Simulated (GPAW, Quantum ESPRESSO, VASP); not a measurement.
One structure in several programs: BaSn (Cmcm, 4 atoms in the cell)

Self-consistent single point.

```yaml
crystal:
  lattice:
    - [2.68307, -6.36291, 0.00000]
    - [2.68307, 6.36291, 0.00000]
    - [0.00000, 0.00000, 4.71514]
  atoms:
    - { symbol: Ba, position: [0.13558, 0.86442, 0.25000] }
    - { symbol: Ba, position: [0.86442, 0.13558, 0.75000] }
    - { symbol: Sn, position: [0.42794, 0.57206, 0.25000] }
    - { symbol: Sn, position: [0.57206, 0.42794, 0.75000] }
```

All programs got the same cell, k-point mesh and kind of occupations (in VASP's words: KPOINTS grid = 5 5 5; KPOINTS shift = 0 0 0; ISMEAR = -1; SIGMA = 0.05 eV); potentials, basis and cutoffs are each program's usual ones.

| code | model | pressure (GPa) | largest force (eV/Å) | cutoff |
|---|---|---|---|---|
| VASP | PBEsol, VASP's PBE PAW potentials (set 64) | -1.45 | 0.047 | 300 eV |
| GPAW | PBEsol, GPAW PAW datasets PBEsol (made by gpaw-setup) | -1.46 | 0.061 | 550 eV |
| Quantum ESPRESSO | PBEsol, GBRV 1.5 ultrasoft (PBESOL) pseudopotentials | -1.52 | 0.057 | 40 Ry |

Size of the force on each atom (eV/Å): Sizes of forces hide their directions.

```json
[
 {"code": "VASP", "Ba1": "0.034", "Ba2": "0.034", "Sn3": "0.047", "Sn4": "0.047"},
 {"code": "GPAW", "Ba1": "0.046", "Ba2": "0.046", "Sn3": "0.061", "Sn4": "0.061"},
 {"code": "Quantum ESPRESSO", "Ba1": "0.057", "Ba2": "0.057", "Sn3": "0.044", "Sn4": "0.044"}
]
```

The spread over the programs that give each value: pressure within 0.07 GPa; largest force within 0.014 eV/Å.

The starting cell comes from a database of computed structures (which also holds hypothetical and non-ambient phases and stackings), without a prior relaxation at this level.

### Question
Why do the programs differ, and what cannot be compared?

### Answer
Differences of this kind can come from the potentials, where these differ, and from what each basis and cutoff leave unconverged. The zero of total energies and Fermi levels follows the potentials and each program's conventions, so they are not compared here. Quantum ESPRESSO finds the larger force on Ba, VASP and GPAW on Sn.

VASP's run is marked for a possible Pulay error in its stress at this cutoff; no cutoff test was made.

Left out of this page: unnamed code, ABINIT, CP2K, Elk, FLEUR and SIESTA (not drawn, or without a comparable value).
